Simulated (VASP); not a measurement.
# SiCl₄: training a force field on the fly

SiCl₄, molecule in box, 5 atoms in the cell. PBE, machine-learned force field trained on the fly; PAW potentials Cl, Si (PBE set).

## Input

INCAR.step1:
```
SYSTEM = SiCl4
PREC = Normal ; ENCUT = 260
EDIFF = 1E-5 ; LREAL = .FALSE.
ALGO = Fast ; NELMIN = 4
NELM = 100 ; ISYM = 0
ISMEAR = 0 ; SIGMA = 0.05
LWAVE = .FALSE. ; LCHARG = .FALSE.
IBRION = 0 ; ISIF = 2
TEBEG = 300 ; POTIM = 0.7
RANDOM_SEED = 934465 0 0 ; MDALGO = 1
ANDERSEN_PROB = 0.1 ; NSW = 160
ML_LMLFF = .TRUE. ; ML_MODE = train
ML_CTIFOR = 1E-6 ; ML_WTSIF = 1E-10
ML_NMDINT = 1 ; ML_ICRITERIA = 0
```

INCAR.step2:
```
SYSTEM = SiCl4
PREC = Normal ; ENCUT = 260
EDIFF = 1E-5 ; LREAL = .FALSE.
ALGO = Fast ; NELMIN = 4
NELM = 100 ; ISYM = 0
ISMEAR = 0 ; SIGMA = 0.05
LWAVE = .FALSE. ; LCHARG = .FALSE.
IBRION = 0 ; ISIF = 2
TEBEG = 180 ; POTIM = 0.7
RANDOM_SEED = 586693 0 0 ; MDALGO = 3
LANGEVIN_GAMMA = 10 10 ; NSW = 2500
TEEND = 375 ; ML_LMLFF = .TRUE.
ML_MODE = train ; ML_CTIFOR = 0.02
ML_WTSIF = 1E-10 ; ML_NMDINT = 2
```

INCAR.step3:
```
SYSTEM = SiCl4
PREC = Normal ; ENCUT = 260
EDIFF = 1E-5 ; LREAL = .FALSE.
ALGO = Fast ; NELMIN = 4
NELM = 100 ; ISYM = 0
ISMEAR = 0 ; SIGMA = 0.05
LWAVE = .FALSE. ; LCHARG = .FALSE.
ML_LMLFF = .TRUE. ; ML_MODE = refit
ML_WTSIF = 1E-10
```

INCAR.step4:
```
SYSTEM = SiCl4
PREC = Normal ; ENCUT = 260
ISYM = 0 ; ISMEAR = 0
SIGMA = 0.05 ; LWAVE = .FALSE.
LCHARG = .FALSE. ; ML_LMLFF = .TRUE.
ML_MODE = run ; NWRITE = 2
IBRION = -1 ; NSW = 0
```

INCAR.step5:
```
SYSTEM = SiCl4
PREC = Normal ; ENCUT = 260
EDIFF = 1E-5 ; LREAL = .FALSE.
ALGO = Fast ; NELMIN = 4
NELM = 100 ; ISYM = 0
ISMEAR = 0 ; SIGMA = 0.05
LWAVE = .FALSE. ; LCHARG = .FALSE.
```

INCAR.step6:
```
SYSTEM = SiCl4
PREC = Normal ; ENCUT = 260
ISYM = 0 ; ISMEAR = 0
SIGMA = 0.05 ; LWAVE = .FALSE.
LCHARG = .FALSE. ; ML_LMLFF = .TRUE.
ML_MODE = run ; NWRITE = 0
IBRION = 2 ; NSW = 300
EDIFFG = -2E-4 ; ISIF = 2
```

INCAR.step9, as INCAR.step6 but for:
```
- IBRION = 2
- NSW = 300
- EDIFFG = -2E-4
- ISIF = 2
+ IBRION = 5
+ NFREE = 2
+ POTIM = 0.01
+ NSW = 1
```

KPOINTS:
```
k-points
0
Gamma
  1 1 1
```

POSCAR.step1:
```
SiCl4
1.0
    9.0000000000      0.0000000000      0.0000000000
    0.0000000000      9.5000000000      0.0000000000
    0.0000000000      0.0000000000      9.5000000000
Cl Si
4 1
Direct
    0.3684166600      0.4536473700      0.6704421000
    0.6593055500      0.3380368400      0.4931578900
    0.3406944500      0.3916157900      0.3295579000
    0.5375166600      0.6619631600      0.4430947400
    0.4764833300      0.4613210500      0.4840631600
```

Commands (each step's output is kept before the next begins):
```
cat potpaw_PBE.64/Cl/POTCAR potpaw_PBE.64/Si/POTCAR > POTCAR
cp INCAR.step1 INCAR
cp POSCAR.step1 POSCAR
mpirun -np 4 vasp_gam > vasp.out
cp ML_ABN ../ML_AB
cp CONTCAR POSCAR
cp ../ML_AB ML_AB
cp INCAR.step2 INCAR
mpirun -np 4 vasp_gam > vasp.out
cp ML_ABN ../ML_AB
cp CONTCAR POSCAR
cp ../ML_AB ML_AB
cp INCAR.step3 INCAR
mpirun -np 4 vasp_gam > vasp.out
cp ML_FFN ../ML_FF
cp ../ML_FF ML_FF
rm ML_AB
cp INCAR.step4 INCAR
mpirun -np 4 vasp_gam > vasp.out
cp INCAR.step5 INCAR
mpirun -np 4 vasp_gam > vasp.out
cp INCAR.step6 INCAR
mpirun -np 4 vasp_gam > vasp.out
cp CONTCAR ../POSCAR.min
cp CONTCAR POSCAR
cp INCAR.step5 INCAR
mpirun -np 4 vasp_gam > vasp.out
cp INCAR.step4 INCAR
mpirun -np 4 vasp_gam > vasp.out
cp INCAR.step9 INCAR
mpirun -np 4 vasp_gam > vasp.out
# HESSEMAT: energy, positions and Cartesian Hessian from this step
cp HESSEMAT ../HESSEMAT
```

## Result

- Force error of the fit (eV/Å): 0.003
- Energy error of the fit (eV/atom): 0.0000

The training runs are MD at 180 to 375 K, 1.9 ps in all.

Between the last frame of the training run and the structure relaxed on the force field, the force field gives 0.141 eV and DFT 0.136 eV.

ML_LOGFILE.step1:
```
# STATUS This line describes the overall status of each step.
# STATUS
# STATUS nstep ..... MD time step or input structure counter
# STATUS state ..... One-word description of step action
# STATUS             - "accurate"  (1) : Errors are low, force field is used
# STATUS             - "threshold" (2) : Errors exceeded threshold, structure is sampled from ab initio
# STATUS             - "learning"  (3) : Stored configurations are used for training force field
# STATUS             - "critical"  (4) : Errors are high, ab initio sampling and learning is enforced
# STATUS             - "predict"   (5) : Force field is used in prediction mode only, no error checking
# STATUS             - "predfast"  (6) : Prediction mode only, no error checking, no error estimates
# STATUS             - "interval"  (7) : Errors exceeded threshold, but too close to last sampling (ML_NMDINT)
# STATUS is ........ Integer representation of above one-word description (integer in parenthesis)
# STATUS doabin .... Perform ab initio calculation (T/F)
# STATUS iff ....... Force field available (T/F, False after startup hints to possible convergence problems)
[... 34 lines left out ...]
BEEF                  157   2.44558350E-06   8.65595362E-04   4.41548051E-04   1.00000000E-06   2.07360004E-02   1.31703151E-02
BEEF                  158   2.49654788E-06   8.67432064E-04   4.44719256E-04   1.00000000E-06   1.99623133E-02   1.28429177E-02
BEEF                  159   2.51390658E-06   8.65014769E-04   4.48179807E-04   1.00000000E-06   2.10671715E-02   1.32160722E-02
BEEF                  160   2.56630479E-06   8.71001784E-04   4.55789530E-04   1.00000000E-06   1.98385659E-02   1.28389613E-02
ERR                   157   3.53871584E-05   4.02672382E-03   2.34191402E+00
ERR                   158   3.72778419E-05   4.07523891E-03   2.33096998E+00
ERR                   159   3.63525506E-05   4.04915740E-03   2.34204431E+00
ERR                   160   3.74498747E-05   4.09536180E-03   2.32973103E+00
```

ML_LOGFILE.step2:
```
# STATUS This line describes the overall status of each step.
# STATUS
# STATUS nstep ..... MD time step or input structure counter
# STATUS state ..... One-word description of step action
# STATUS             - "accurate"  (1) : Errors are low, force field is used
# STATUS             - "threshold" (2) : Errors exceeded threshold, structure is sampled from ab initio
# STATUS             - "learning"  (3) : Stored configurations are used for training force field
# STATUS             - "critical"  (4) : Errors are high, ab initio sampling and learning is enforced
# STATUS             - "predict"   (5) : Force field is used in prediction mode only, no error checking
# STATUS             - "predfast"  (6) : Prediction mode only, no error checking, no error estimates
# STATUS             - "interval"  (7) : Errors exceeded threshold, but too close to last sampling (ML_NMDINT)
# STATUS is ........ Integer representation of above one-word description (integer in parenthesis)
# STATUS doabin .... Perform ab initio calculation (T/F)
# STATUS iff ....... Force field available (T/F, False after startup hints to possible convergence problems)
[... 28 lines left out ...]
STATUS               2499  accurate  1      F      T      2499      2499
STATUS               2500  accurate  1      F      T      2500      2500
SPRSC                   0       160       160 Cl        29        28 Si        10        10
BEEF                 2497   1.10482839E-05   3.61308998E-03   1.75191747E-03   2.00000000E-02   2.25493114E-02   1.52262589E-02
BEEF                 2498   1.07732326E-05   3.36452122E-03   1.64310476E-03   2.00000000E-02   2.19938354E-02   1.49009216E-02
BEEF                 2499   1.05308619E-05   3.13941223E-03   1.53690394E-03   2.00000000E-02   2.15453487E-02   1.46075895E-02
BEEF                 2500   1.03384096E-05   2.92916472E-03   1.43846770E-03   2.00000000E-02   2.12075792E-02   1.43602609E-02
ERR                     0   3.73096505E-05   4.07966018E-03   2.33342932E+00
```

ML_LOGFILE.step3:
```
# STATUS This line describes the overall status of each step.
# STATUS
# STATUS nstep ..... MD time step or input structure counter
# STATUS state ..... One-word description of step action
# STATUS             - "accurate"  (1) : Errors are low, force field is used
# STATUS             - "threshold" (2) : Errors exceeded threshold, structure is sampled from ab initio
# STATUS             - "learning"  (3) : Stored configurations are used for training force field
# STATUS             - "critical"  (4) : Errors are high, ab initio sampling and learning is enforced
# STATUS             - "predict"   (5) : Force field is used in prediction mode only, no error checking
# STATUS             - "predfast"  (6) : Prediction mode only, no error checking, no error estimates
# STATUS             - "interval"  (7) : Errors exceeded threshold, but too close to last sampling (ML_NMDINT)
# STATUS is ........ Integer representation of above one-word description (integer in parenthesis)
# STATUS doabin .... Perform ab initio calculation (T/F)
# STATUS iff ....... Force field available (T/F, False after startup hints to possible convergence problems)
[... 19 lines left out ...]
# BEEF bee_max_stress ... Bayesian error estimate of stresses (max) (kB)
# BEEF bee_ave_stress ... Bayesian error estimate of stresses (average) (kB)
# BEEF              nstep       bee_energy    bee_max_force    bee_ave_force        threshold   bee_max_stress   bee_ave_stress
# BEEF                  2                3                4                5                6                7                8
# SPRSC This line shows the results of sparsification regarding the number
# SPRSC of reference structures and local reference configurations.
# SPRSC
STATUS                  0  learning  3      T      F         0         0
STATUS                  1  accurate  1      F      T         1         1
SPRSC                   0       160       160 Cl        28        28 Si        10        10
ERR                     0   3.14719655E-05   3.37864483E-03   2.32762518E+00
```

VASP 6.6.1 took 125 s on 4 cores (Intel Xeon Platinum 8559C (Emerald Rapids)), a shared host.
